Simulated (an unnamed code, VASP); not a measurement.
# Cross-check of SiGeO4 (amorphous 50SiO2-50GeO2 (mol %)) between VASP and the unnamed code, part 2 of 2

Aim: how closely do two programs agree when they are given the same cell, functional and k mesh? Of the first pair: The structure shown is the start of the unnamed-code relaxation below; VASP solves that cell, so the two are compared at the walk's first step.

VASP 6.6.1 and the unnamed code.

So far. Step 3 (VASP: single point, PBE, start cell, pair 1): The run ends at a pressure of 2.26 GPa, with forces up to 2.4 eV/Å.

## (4) Differences

Known differences besides the potentials themselves: fixed occupations in the unnamed code, narrow Gaussian smearing in VASP; the cutoff is 420 eV in the unnamed code and 520 eV in VASP (PREC = Accurate, projectors in real space). Total energies have different zeros and are not compared.

Forces on 10 of the 96 atoms, those with the largest forces and the largest differences (eV/Å; atoms numbered as in POSCAR):

```tsv
atom	unnamed code x, y, z	VASP x, y, z
Si4	-0.877, 1.773, -0.786	-0.875, 1.738, -0.754
Si10	-0.528, -1.131, 1.489	-0.513, -1.119, 1.481
Si14	1.701, 0.114, 1.781	1.675, 0.101, 1.781
Ge22	-1.528, 0.401, -1.180	-1.523, 0.431, -1.179
O51	-0.874, 0.731, -1.339	-0.750, 0.658, -1.394
O56	-0.324, -1.855, -0.073	-0.292, -1.883, -0.153
O66	1.129, -0.218, 1.495	1.102, -0.214, 1.455
O69	-0.382, 2.416, -0.166	-0.370, 2.363, -0.158
O76	0.554, 0.978, 0.723	0.569, 0.982, 0.602
O85	0.429, 0.193, -0.350	0.311, 0.176, -0.342
```

The forces differ by 36 meV/Å r.m.s., which is 4.9 % of the r.m.s. force of 0.737 eV/Å (both taken over all components).

## (5) the unnamed code: relaxation, PBE

This run makes the geometry at which the two programs are then compared. The cell compared in this pair holds 1397.88 Å³, against 1487.20 Å³ for the pair before.

The structure compared here is the end of the unnamed-code relaxation.

This is the run of step 2 again, met here at its other cell.

## (6) VASP: single point, PBE, relaxed cell, pair 2

The same cell, functional and mesh now go to VASP, with its own data sets.

File INCAR:

```
SYSTEM = SiGeO4
PREC = Accurate
ENCUT = 600
EDIFF = 1E-06
NELM = 120
ISMEAR = 0
SIGMA = 0.01
LREAL = Auto
ALGO = Normal
GGA = PE
NBANDS = 408
LORBIT = 11
LWAVE = .FALSE.
LCHARG = .FALSE.
ISIF = 2
LASPH = .TRUE.
GGA_COMPAT = .FALSE.
EFERMI = MIDGAP
NCORE = 2
```

File POSCAR:

```
SiGeO4
1.0
   10.9788630000     -0.1559450000     -0.0971030000
   -0.1559450000     11.0758000000     -0.1461370000
   -0.0971030000     -0.1461370000     11.5008740000
Si Ge O
16 16 64
Direct
    0.4953900000      0.2353400000      0.6404200000
    0.4546900000      0.1546300000      0.8940400000
    0.8276400000      0.1186000000      0.6859300000
    0.2231500000      0.9626500000      0.2215900000
    0.7190300000      0.8868700000      0.7315700000
    0.1036000000      0.8421400000      0.4371400000
    0.4588700000      0.6106100000      0.3778500000
    0.8022400000      0.3102000000      0.8999600000
    0.0950100000      0.7565200000      0.9832200000
    0.0327700000      0.3612700000      0.0208400000
    0.7173300000      0.7086200000      0.1376100000
    0.6156300000      0.4745900000      0.7678200000
    0.0824100000      0.4609700000      0.6251100000
    0.8568600000      0.3367600000      0.5169400000
    0.8509600000      0.8921300000      0.9780000000
    0.5310400000      0.5086000000      0.1317900000
    0.0970600000      0.9845600000      0.6694400000
    0.6759000000      0.5378000000      0.5287000000
    0.2052400000      0.2297400000      0.6290400000
    0.0521500000      0.2357200000      0.3706500000
    0.5514500000      0.1567900000      0.3721200000
    0.6421800000      0.2328100000      0.1078800000
    0.8159100000      0.7905100000      0.5002200000
    0.3015900000      0.2295900000      0.2668200000
    0.1736200000      0.5846400000      0.4123900000
    0.5872600000      0.8635700000      0.3497800000
    0.9973400000      0.0891100000      0.1319200000
    0.1760300000      0.7058000000      0.7583500000
    0.3191600000      0.3611700000      0.0189400000
    0.4795200000      0.7247600000      0.8157900000
[... 60 atom lines left out ...]
    0.6994500000      0.4091400000      0.8660000000
    0.4380500000      0.2644900000      0.3433100000
    0.5279000000      0.5547700000      0.2667000000
    0.9552600000      0.8197600000      0.4320400000
    0.5241400000      0.5720200000      0.8294400000
    0.6247100000      0.6066100000      0.0755600000
```

File KPOINTS:

```
Automatic mesh
0
Gamma
1 1 1
0 0 0
```

Potentials, in the order of the species: Si, Ge_d and O (PBE family, release 64).

Run with:

```sh
> mpirun -np 8 vasp_gam
```

Numbers of over 12 decimals in the logs are rounded to 6 here.

Output:

```text
[... set-up lines as in an earlier step ...]
 entering main loop
       N       E                     dE             d eps       ncg     rms          rms(c)
DAV:   1     0.219107682346E+05    0.21911E+05   -0.24890E+05  1136   0.383E+03
DAV:   2     0.448751005520E+04   -0.17423E+05   -0.16351E+05   880   0.118E+03
DAV:   3    -0.193501346690E+03   -0.46810E+04   -0.44503E+04   912   0.381E+02
DAV:   4    -0.747324634099E+03   -0.55382E+03   -0.54198E+03   952   0.154E+02
[...]
DAV:  16    -0.679722375738E+03    0.76820E-05   -0.77509E-05  1064   0.345E-02    0.794E-03
DAV:  17    -0.679722373043E+03    0.26952E-05   -0.29026E-05  1160   0.218E-02    0.469E-03
DAV:  18    -0.679722372736E+03    0.30693E-06   -0.78220E-06   880   0.132E-02
   1 F= -.67972237E+03 E0= -.67972237E+03  d E =0.000000E+00
```

OUTCAR, selected parts (step 6):

```text
  FREE ENERGIE OF THE ION-ELECTRON SYSTEM (eV)
  ---------------------------------------------------
  free  energy   TOTEN  =      -679.7223727363 eV

  energy  without entropy=     -679.7223727363  energy(sigma->0) =     -679.72237274
```

The run ends at a pressure of -0.34 GPa, with forces up to 0.10 eV/Å.

## (7) Comparison

What differs besides the data sets and the points named for the pairs above, as far as they apply: the cutoff is 420 eV in the unnamed code and 600 eV in VASP (PREC = Accurate, projectors in real space). Total energies have different zeros and are not compared.

The two programs side by side:

```tsv
quantity	unnamed code	VASP	difference
pressure (GPa)	-0.02	-0.34	+0.31
gap on the k mesh (eV)	3.324	3.297	+0.027
```

Forces on 7 of the 96 atoms, those with the largest forces and the largest differences (eV/Å; atoms numbered as in POSCAR):

```tsv
atom	unnamed code x, y, z	VASP x, y, z
O36	0.000, 0.001, 0.002	0.074, -0.022, 0.025
O38	-0.003, 0.005, 0.000	0.035, -0.093, -0.019
O43	0.000, 0.002, 0.000	0.050, 0.065, 0.043
O48	0.001, -0.004, 0.001	-0.024, -0.070, 0.043
O77	-0.002, 0.000, 0.001	-0.003, 0.077, 0.028
O85	0.002, -0.001, 0.000	-0.084, -0.013, 0.022
O88	0.002, -0.003, -0.004	0.093, 0.029, 0.026
```

The forces differ by 29 meV/Å r.m.s., where the r.m.s. force is 0.003 eV/Å in the unnamed code and 0.029 eV/Å in VASP: the atoms lie near their places of rest in the unnamed code, so a percentage would say little (all taken over all components). A gap on the mesh is an upper bound, since the band edges may lie between its points.

## (8) Results

```yaml
r_m_s_force_difference_single_point_pbe_start_cell_pair_1: 4.9 % of the r.m.s. force
r_m_s_force_difference_single_point_pbe_relaxed_cell_pair_2: 29 meV/Å
```

**Reading.** The r.m.s. force difference is 29 meV/Å (single point, PBE, relaxed cell, pair 2), beyond the 12 meV/Å picked in this series as the mark of a large difference. What causes the difference of the single point, PBE, start cell, pair 1 pair stays open here. What causes the difference of the single point, PBE, relaxed cell, pair 2 pair stays open here. Such differences can come from data sets, numerical settings and the points named under the comparisons, not from the functional's error against experiment.

[Lines on the potential files, build, host, timing and source positions are cut from VASP's logs without a mark.]

[Logs are printed without paths, hosts, clocks, repeated set-up lines and the standing remarks that a program may print on its own settings, such as how far it seeks lower states.]

[Hosts, paths, dates, database ids (printed as entryN), source tags and the programs' standing remarks are cut or masked in the printed files.]

[VASP runs that did not converge can be left out without a line of their own.]
